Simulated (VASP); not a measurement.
Calculation: PBE GGA with D4 dispersion, VASP's PBE PAW potentials (set 64) (plane waves; VASP).

VASP input:

File POSCAR:
```
Ag2O
1
    4.7445873267    -0.0000000000    -0.0000000000
    0.0000000000     4.7445873267    -0.0000000000
    0.0000000000     0.0000000000     4.7445873267
Ag O
4 2
Direct
  0.7500000000   0.2500000000   0.7500000000
  0.2500000000   0.7500000000   0.7500000000
  0.7500000000   0.7500000000   0.2500000000
  0.2500000000   0.2500000000   0.2500000000
  1.0000000000   0.0000000000   0.0000000000
  0.5000000000   0.5000000000   0.5000000000
```

INCAR:
```
ALGO = Normal
EDIFF = 1E-7
ENCUT = 520
GGA = PE
ICHARG = 11
ISMEAR = 0
IVDW = 13
LASPH = .True.
LCHARG = .False.
LMAXMIX = 4
LORBIT = 11
LREAL = .False.
LWAVE = .False.
NELM = 100
PREC = Accurate
SIGMA = 0.05
SYSTEM = Ag2O
```

KPOINTS:
```
k-points along high-symmetry lines
15
Line-mode
Reciprocal
  0.000000   0.000000   0.000000 ! GAMMA
  0.000000   0.500000   0.000000 ! X

  0.000000   0.500000   0.000000 ! X
  0.500000   0.500000   0.000000 ! M

  0.500000   0.500000   0.000000 ! M
  0.000000   0.000000   0.000000 ! GAMMA

  0.000000   0.000000   0.000000 ! GAMMA
  0.500000   0.500000   0.500000 ! R

  0.500000   0.500000   0.500000 ! R
  0.000000   0.500000   0.000000 ! X

  0.500000   0.500000   0.500000 ! R
  0.500000   0.500000   0.000000 ! M
```

POTCAR, in this order: Ag O (PBE.64 set). Program: vasp_std. Read from the step before: CHGCAR.

Output of the run:

File OSZICAR:
```
       N       E                     dE             d eps       ncg     rms          rms(c)
DAV:   1     0.376928745675E+03    0.37693E+03   -0.29269E+04  5940   0.164E+03
DAV:   2    -0.172614100954E+01   -0.37865E+03   -0.36783E+03  6547   0.362E+02
DAV:   3    -0.205852132693E+02   -0.18859E+02   -0.18497E+02  6815   0.773E+01
DAV:   4    -0.208505530690E+02   -0.26534E+00   -0.26489E+00  6465   0.967E+00
DAV:   5    -0.208533939355E+02   -0.28409E-02   -0.28400E-02  6782   0.963E-01
DAV:   6    -0.208534560563E+02   -0.62121E-04   -0.62117E-04  6720   0.135E-01
DAV:   7    -0.208534579449E+02   -0.18886E-05   -0.18886E-05  6883   0.215E-02
DAV:   8    -0.208534580206E+02   -0.75637E-07   -0.75337E-07  6012   0.394E-03
   1 F= -.22899382E+02 E0= -.22896672E+02  d E =-.541965E-02
```

**OUTCAR**
```
 val. band max:        4.5262113868   @ k =   0.0000   0.0357   0.0000

 cond. band min:       4.5422716822   @ k =   0.0357   0.0357   0.0000



 k-point     1 :       0.0000    0.0000    0.0000
  band No.  band energies     occupation
      1     -14.2699      2.00000
      2     -13.6103      2.00000
      3      -2.2390      2.00000
      4      -2.2390      2.00000
      5      -2.2390      2.00000
      6      -0.0444      2.00000
      7       0.2777      2.00000
      8       0.2777      2.00000
      9       0.4854      2.00000
     10       0.4854      2.00000
     11       0.4854      2.00000
     12       0.8776      2.00000
     13       0.8776      2.00000
     14       0.8776      2.00000
     15       1.3648      2.00000
     16       1.3648      2.00000
     17       1.5289      2.00000
     18       1.5289      2.00000
     19       1.5289      2.00000
     20       1.7269      2.00000
     21       1.7269      2.00000
     22       1.7269      2.00000
     23       1.8864      2.00000
     24       1.8864      2.00000
     25       1.8864      2.00000
     26       4.4999      1.55276
     27       4.4999      1.55276
     28       4.4999      1.55276
     29       4.5101      1.36390
     30       6.5803      0.00000
     31       6.5803      0.00000
     32      11.7220      0.00000
     33      11.7220      0.00000

 k-point     2 :       0.0000    0.0357    0.0000
  band No.  band energies     occupation
      1     -14.2681      2.00000
      2     -13.6125      2.00000
      3      -2.2347      2.00000
      4      -2.2347      2.00000
      5      -2.2330      2.00000
      6      -0.0386      2.00000
      7       0.2693      2.00000
      8       0.2809      2.00000
      9       0.4607      2.00000
     10       0.4607      2.00000
     11       0.4871      2.00000
     12       0.8679      2.00000
     13       0.8807      2.00000
     14       0.8807      2.00000
     15       1.3659      2.00000
     16       1.3715      2.00000
...
```

The density is held fixed in this step, so its total energy and stress have no physical meaning.

The compound is Ag2O in the cuprite structure. It was relaxed first.
